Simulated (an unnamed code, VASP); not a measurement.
# Cross-check of CsPbCl3 between VASP and the unnamed code, part 2 of 2

Aim: how closely do two programs agree when they are given the same cell, functional and k mesh? The cell is generated by rule, not measured, and may not be a known phase. The cell is taken from a series of runs on this material, whose earlier steps may have relaxed, scaled, displaced or heated it; both programs get it as it stands.

VASP 6.6.1 and the unnamed code.

So far: The starting structure; VASP: relaxation of cell and atoms, PBEsol.

The structure was built from a prototype and need not be the compound's stable phase.

### Step 3. The unnamed code: relaxation of cell and atoms, PBEsol

Level of this step: the unnamed code beside VASP: Kohn-Sham DFT, plane waves, PBEsol (unnamed code).

The unnamed code runs on its PAW soft_1 files.

The same cell, functional and mesh now go to the unnamed code, which takes its cutoff from its data sets.

Contents of input.yaml:

```yaml
crystal:
  lattice:
    - [5.5202113522, -5.5087995342, 0.0]
    - [5.5202113522, 5.5087995342, 0.0]
    - [-5.48663457, 0.0, 5.6681415334]
  atoms:
    - { symbol: Cs, position: [0.2394676052, 0.2394676052, 0.4998547896] }
    - { symbol: Cs, position: [0.7605323948, 0.7605323948, 0.5001452104] }
    - { symbol: Pb, position: [0.5, 0.0, 0.0] }
    - { symbol: Pb, position: [0.0, 0.5, 0.0] }
    - { symbol: Cl, position: [0.8109000151, 0.1890999849, 0.0] }
    - { symbol: Cl, position: [0.1890999849, 0.8109000151, 0.0] }
    - { symbol: Cl, position: [0.2279631942, 0.7720368058, 0.5] }
    - { symbol: Cl, position: [0.7720368058, 0.2279631942, 0.5] }
    - { symbol: Cl, position: [0.6739242838, 0.6739242838, 0.9693645178] }
    - { symbol: Cl, position: [0.3260757162, 0.3260757162, 0.0306354822] }
kpoints:
  mp_grid: { grid: [6, 6, 6] }
hamiltonian:
  xc: pbesol
  pseudopotentials: { kind: paw, paw: { folder: soft_1 }, xc_functional: pbe }
scf:
  occupations: { method: fixed }
output:
  forces: true
  stress: true
  eigenvalues: true
relax:
  adjacent_minimum: "off"
  f_tol: 0.001
  max_steps: 60
  cell: { stress_tol: 0.01 }
```

Command:

```sh
$ dft run input.yaml --threads 4 --pin off --max-ram 16384MiB --backend cpu --events-out ev --progress --plain --runs-dir out
```

Numbers of over 12 decimals in the logs are rounded to 6 here.

What it wrote:

```text
Engine: dft, aarch64-unknown-linux-gnu
Pseudopotentials: kind: paw
Pseudopotential: Cs, paw, valence charge 9, recommended cutoff 420 eV (normal), soft_1/Cs.paw
Pseudopotential: Pb, paw, valence charge 14, recommended cutoff 420 eV (normal), soft_1/Pb.paw
Pseudopotential: Cl, paw, valence charge 7, recommended cutoff 420 eV (normal), soft_1/Cl.paw
Functional definition: PBEsol
  exchange = pbesol_x
  correlation = pbesol_c
Crystal: 10 atoms, lattice volume = 344.733 Å³
Basis set: ecut = 420 eV, 6723 PW (Γ), exchange–correlation on 108×108×108 points (8 copies of the dense FFT grid, shifted against one another)
Bands: 54, of which v1, the nominal top of the filled ones, is band 44 counted from 1 (43 counted from 0)
Symmetry: 4 space group operations
Space group: C2/m (ITA 12), of the structure as read, at distance tolerance 7.0e-5 Å
k-points: 68 of 216
Non-local potential: Cs, projectors of the file, l = 0: 3, l = 1: 2, l = 2: 2, l = 3: 2
Non-local potential: Pb, projectors of the file, l = 0: 2, l = 1: 2, l = 2: 2, l = 3: 1
Non-local potential: Cl, projectors of the file, l = 0: 2, l = 1: 2, l = 2: 1
PAW form: soft (Blöchl's): semilocal exchange-correlation on the pseudo side does not see the compensation charge
PAW frozen core: Cs, regenerated for the run's functional, and the local potential with it (the file was generated under x = pbe(κ = 0.804, μ = 0.219515), c = pbe(β = 0.066725))
PAW frozen core: Pb, regenerated for the run's functional, and the local potential with it (the file was generated under x = pbe(κ = 0.804, μ = 0.219515), c = pbe(β = 0.066725))
PAW frozen core: Cl, regenerated for the run's functional, and the local potential with it (the file was generated under x = pbe(κ = 0.804, μ = 0.219515), c = pbe(β = 0.066725))
PAW one-centre angular grid: Cs, 194 points (default); XC on 64 Gauss nodes
PAW one-centre angular grid: Pb, 590 points (default); XC on 64 Gauss nodes
PAW one-centre angular grid: Cl, 110 points (default); XC on 64 Gauss nodes
Initial density: superposition of atomic densities (chi_scale 0.1, normalization cell, long waves kept (reshape's long-wave potential 0.00 eV rms))
Initial wavefunctions: pseudopotential atomic-orbital guess
Functional: x = pbesol(κ = 0.804, μ = 0.123457), c = pbesol(β = 0.046)
SCF iter   1: F=—  HF=-41068.629267 eV  |F-HF|=—  |Δ(HF+E_count)|=         —  Δρ=2.51e-2  dr2=5.27e0  ethr=3.10e-3  ⟨swp⟩=6.1  Hψ=13900  notcnv=0  defer=467
preconditioner: auto → Resta (q_TF=auto, 2.173 Å⁻¹)  ε∞=3.1  [insulator: Δε(μ)=1.869 eV  Ē_g=12.790 eV  n_scr=58 (ndim 8)  ℏωp=18.3 eV  f_vac=0.012  ε∞_Penn≈3.1]
SCF iter   2: F=—  HF=-41066.877591 eV  |F-HF|=—  |Δ(HF+E_count)|=    1.75e0  Δρ=1.15e-2  dr2=1.59e0  ethr=3.10e-3  ⟨swp⟩=3.6  Hψ=6854  notcnv=0  defer=494
SCF iter   3: F=—  HF=-41066.139147 eV  |F-HF|=—  |Δ(HF+E_count)|=   7.38e-1  Δρ=3.45e-3  dr2=9.98e-2  ethr=1.81e-3  ⟨swp⟩=4.1  Hψ=7107  notcnv=0  defer=521
SCF iter   4: F=—  HF=-41066.109884 eV  |F-HF|=—  |Δ(HF+E_count)|=   2.93e-2  Δρ=1.22e-3  dr2=6.95e-3  ethr=1.13e-4  ⟨swp⟩=3.6  Hψ=6600  notcnv=0  defer=532
SCF iter   5: F=—  HF=-41066.112380 eV  |F-HF|=—  |Δ(HF+E_count)|=   2.50e-3  Δρ=2.13e-4  dr2=1.77e-4  ethr=7.90e-6  ⟨swp⟩=3.7  Hψ=5427  notcnv=0  defer=544
SCF iter   6: F=—  HF=-41066.112622 eV  |F-HF|=—  |Δ(HF+E_count)|=   2.42e-4  Δρ=3.60e-5  dr2=5.11e-6  ethr=2.01e-7  ⟨swp⟩=2.0  Hψ=6338  notcnv=0  defer=544
SCF iter   7: F=—  HF=-41066.112553 eV  |F-HF|=—  |Δ(HF+E_count)|=   6.87e-5  Δρ=1.23e-5  dr2=7.96e-7  ethr=5.80e-9  ⟨swp⟩=3.0  Hψ=7366  notcnv=0  defer=516
SCF iter   8: F=-41066.112553 eV  HF=-41066.112553 eV  |F-HF|=3.06e-8  |Δ(HF+E_count)|=   2.26e-7  Δρ=3.17e-6  dr2=5.65e-8  ethr=1.14e-10  ⟨swp⟩=18.2  Hψ=28220  notcnv=0
SCF 1 converged in 8 iterations: F = -41066.112553 eV  dr2 = 5.65e-8
  greatest PAW one-centre occupation: 0.982 electrons in one spin orbital (limit 2), on the Pb atom at site 3 (counted from 0), in its partial waves of l = 2
relax step   1: F+E_penalty+E_count = -41066.11255315 eV  Δ(F+E_penalty+E_count) = +0.000e0 eV  max|allowed force component| = 2.092e-4 eV/Å  Δτ_max = 0.0000 Å  P = -0.000 GPa  Ω = 344.733 Å³  (8 SCF iters, dr2 threshold 1.00e-7 eV, accepted)
Initial density: handed on by an earlier stage of this run
Initial wavefunctions: pseudopotential atomic-orbital guess (no wavefunctions were taken with the density)
iter 1 solved again at ethr=1.80e-7 eV; its pass at ethr=3.10e-3 eV (dr2=1.59e-4 eV) is discarded
SCF iter   1: F=—  HF=-41066.112624 eV  |F-HF|=—  |Δ(HF+E_count)|=         —  Δρ=3.14e-6  dr2=5.56e-8  ethr=1.80e-7  ⟨swp⟩=4.0  Hψ=25194  notcnv=0  defer=544
eigensolver tolerance schedule: the retry pair's looser diagonalisation over-reported the residual by 2855.12 of it (diagonalisation noise at 0.20 of the residual, at the tolerance the schedule requests for it); recorded, not acted on — ethr = c·dr2/N_el stays at c = 1.0e-1
preconditioner: auto → Resta (q_TF=auto, 2.173 Å⁻¹)  ε∞=3.0  [insulator: Δε(μ)=2.134 eV  Ē_g=13.105 eV  n_scr=58 (ndim 8)  ℏωp=18.3 eV  f_vac=0.070  ε∞_Penn≈3.0]
SCF iter   2: F=—  HF=-41066.112553 eV  |F-HF|=—  |Δ(HF+E_count)|=   7.08e-5  Δρ=1.60e-6  dr2=1.74e-8  ethr=6.31e-11  ⟨swp⟩=3.1  Hψ=7474  notcnv=0  defer=537
SCF iter   3: F=—  HF=-41066.112553 eV  |F-HF|=—  |Δ(HF+E_count)|=   2.52e-8  Δρ=6.47e-7  dr2=3.59e-9  ethr=1.98e-11  ⟨swp⟩=2.0  Hψ=4974  notcnv=0  defer=537
SCF iter   4: F=—  HF=-41066.112553 eV  |F-HF|=—  |Δ(HF+E_count)|=   5.89e-9  Δρ=1.48e-7  dr2=1.24e-10  ethr=4.08e-12  ⟨swp⟩=2.0  Hψ=5849  notcnv=0  defer=537
SCF iter   5: F=—  HF=-41066.112553 eV  |F-HF|=—  |Δ(HF+E_count)|=  1.38e-10  Δρ=5.15e-8  dr2=1.13e-11  ethr=1.00e-12  ⟨swp⟩=1.8  Hψ=3449  notcnv=0  defer=537
SCF iter   6: F=-41066.112553 eV  HF=-41066.112553 eV  |F-HF|=3.64e-11  |Δ(HF+E_count)|=    0.00e0  Δρ=9.88e-9  dr2=4.12e-13  ethr=1.00e-12  ⟨swp⟩=20.6  Hψ=28957  notcnv=0
SCF 2 converged in 6 iterations: F = -41066.112553 eV  dr2 = 4.12e-13
  greatest PAW one-centre occupation: 0.982 electrons in one spin orbital (limit 2), on the Pb atom at site 2 (counted from 0), in its partial waves of l = 2
relax step   2: F+E_penalty+E_count = -41066.11255318 eV  Δ(F+E_penalty+E_count) = -2.643e-8 eV  max|allowed force component| = 2.056e-4 eV/Å  Δτ_max = 0.0000 Å  P = -0.000 GPa  Ω = 344.733 Å³  stress off target by 1.32e-3 GPa  SCF on the basis re-selected at this cell (its energy is not comparable with the rows above)  (6 SCF iters)
basis re-selected at this cell: Δ(F+E_penalty+E_count) = -2.643e-8 eV, ΔP = -0.000 GPa vs the last step (what re-selecting the basis moved, of the pressure what is left beyond the Pulay correction that the steps carried, after the strain that the cell walked since its last selection, with what the two solves' SCF thresholds leave and, on support functions, any second-order correction that the steps lacked; it is no m [...]
SCF converged after 6 iterations
Free energy (F): -41066.112553 eV
Harris-Foulkes:  -41066.112553 eV  (|F-HF|=3.64e-11)
Internal energy: -41066.112553 eV  (E = F + TS)
E sigma→0 (E₀):  -41066.112553 eV
Fermi energy:    3.768776 eV
--- Per-component energies (eV) ---
  E_band       = -459.373737
  E_kinetic    = 1785.675862
  E_local      = -5046.790093  (includes V_loc(G=0)·N_el)
  E_nonlocal   = 851.961337
  E_hartree    = 1881.860177
  E_xc         = -1405.462672
  E_vxc        = -1249.868697  (∫ρ·V_xc dr)
  E_paw        = -34282.588743  (= ΣΔE_a)
  E_vpaw       = -564.073167  (= ΣTr[D̂ρ^β])
  E_aug_tail   = 0.000643  (compensation charges beyond the density's cutoff)
  E_ewald      = -4851.652327
  E_core_change = 0.883262  (= ΣΔE_core)
  E_smearing   = -0.000000  (= −TS)
  E_closure    = -0.000000  (closes the sum)
  Σ components = -41066.112553   (vs F -41066.112553, Δ=0.00e0)
--- Forces (eV/Å), atoms counted from 1 ---
  atom   1  Cs    -0.00014393     0.00000000    -0.00013837
  atom   2  Cs     0.00014393    -0.00000000     0.00013837
  atom   3  Pb     0.00000000    -0.00000000     0.00000000
  atom   4  Pb     0.00000000     0.00000000     0.00000000
  atom   5  Cl     0.00000000     0.00010531     0.00000000
  atom   6  Cl     0.00000000    -0.00010531    -0.00000000
  atom   7  Cl     0.00000000     0.00020557    -0.00000000
  atom   8  Cl     0.00000000    -0.00020557     0.00000000
  atom   9  Cl    -0.00009580    -0.00000000     0.00015293
  atom  10  Cl     0.00009580     0.00000000    -0.00015293
  max |Σ_I F_I| component: 2.71e-20 eV/Å
--- Stress (GPa, compression-positive) ---
        0.000069       0.000000      -0.000930
        0.000000      -0.000358      -0.000000
       -0.000930      -0.000000      -0.000703
  P = ⅓ Tr σ = -0.0003 GPa (-0.003 kbar)
--- Band table (eV; the first three rows and the last of 68) ---
  k-point 0: bands = [... 40 lower, 1.7985, 1.8423, 1.8834, 3.7688, 5.9028, 6.1138, 6.1286, 7.6937, ... 6 higher]
  k-point 1: bands = [... 40 lower, 1.7827, 1.7903, 1.9613, 3.4165, 6.2137, 6.2242, 6.7324, 7.8796, ... 6 higher]
  k-point 2: bands = [... 40 lower, 1.7171, 1.7195, 2.1635, 3.1378, 6.4141, 6.4168, 7.4947, 8.0393, ... 6 higher]
  k-point 67: bands = [... 40 lower, 1.6503, 1.8714, 2.2731, 3.0391, 6.3654, 6.4525, 6.9241, 8.6929, ... 6 higher]
--- Relaxed structure (1 steps of the walk, 1 accepted, 1 SCFs on fresh bases) ---
  F+E_penalty+E_count = -41066.11255318 eV   max|allowed force component| = 2.056e-4 eV/Å   (the final SCF, on the basis selected at the relaxed cell)
  cell:  # Å, volume = 344.7334 Å³
    - [5.5202113522, -5.5087995342, 0.0]
    - [5.5202113522, 5.5087995342, 0.0]
    - [-5.48663457, 0.0, 5.6681415334]
  atoms:
    - { symbol: Cs, position: [0.2394676052, 0.2394676052, 0.499855] }
    - { symbol: Cs, position: [0.760532, 0.760532, 0.500145] }
    - { symbol: Pb, position: [0.5, 2.7755575615628914e-17, 0.0] }
    - { symbol: Pb, position: [2.7755575615628914e-17, 0.5, 0.0] }
    - { symbol: Cl, position: [0.8109000151, 0.189100, 0.0] }
    - { symbol: Cl, position: [0.189100, 0.8109000151, 0.0] }
    - { symbol: Cl, position: [0.227963, 0.7720368058, 0.500000] }
    - { symbol: Cl, position: [0.7720368058, 0.227963, 0.500000] }
    - { symbol: Cl, position: [0.6739242838, 0.6739242838, 0.969365] }
    - { symbol: Cl, position: [0.3260757162, 0.3260757162, 0.030635] }
```

Wall time 58 s (4 threads of Arm Neoverse V1, shared host); peak memory 1.4 GiB.

### Step 4. Side by side

Known differences besides the potentials themselves: fixed occupations in the unnamed code, narrow Gaussian smearing in VASP; the cutoff is 420 eV in the unnamed code and 500 eV in VASP; the unnamed code makes its cores anew for this functional, VASP keeps those of its PBE data sets; the unnamed code adds a Pulay correction to the stress that steers its cell, VASP none. Total energies have different zeros and are not compared.

Compared:

| quantity | unnamed code | VASP | difference |
| --- | --- | --- | --- |
| volume (Å³) | 344.73 | 344.39 | +0.10 % |
| edge a after relaxation, in the typed setting (Å) | 7.799 | 7.796 | +0.04 % |
| edge c after relaxation, in the typed setting (Å) | 7.889 | 7.886 | +0.03 % |

### Step 5. Summary of results

```json
{
 "difference in volume (relaxation of cell and atoms, PBEsol)": "0.10 %"
}
```

In words: The difference in volume is 0.10 % (relaxation of cell and atoms, PBEsol), within the 1.2 % picked in this series as the mark of a large difference, as far as the stopping tolerances let one tell. How closely two codes agree says nothing of how well the functional describes the real material.

[Lines on the potential files, build, host, timing and source positions are cut from VASP's logs without a mark.]

[Logs are printed without paths, hosts, clocks, repeated set-up lines and the standing remarks that a program may print on its own settings, such as how far it seeks lower states.]

[Hosts, paths, dates, database ids (printed as entryN), source tags and the programs' standing remarks are cut or masked in the printed files.]

[VASP runs that did not converge can be left out without a line of their own.]
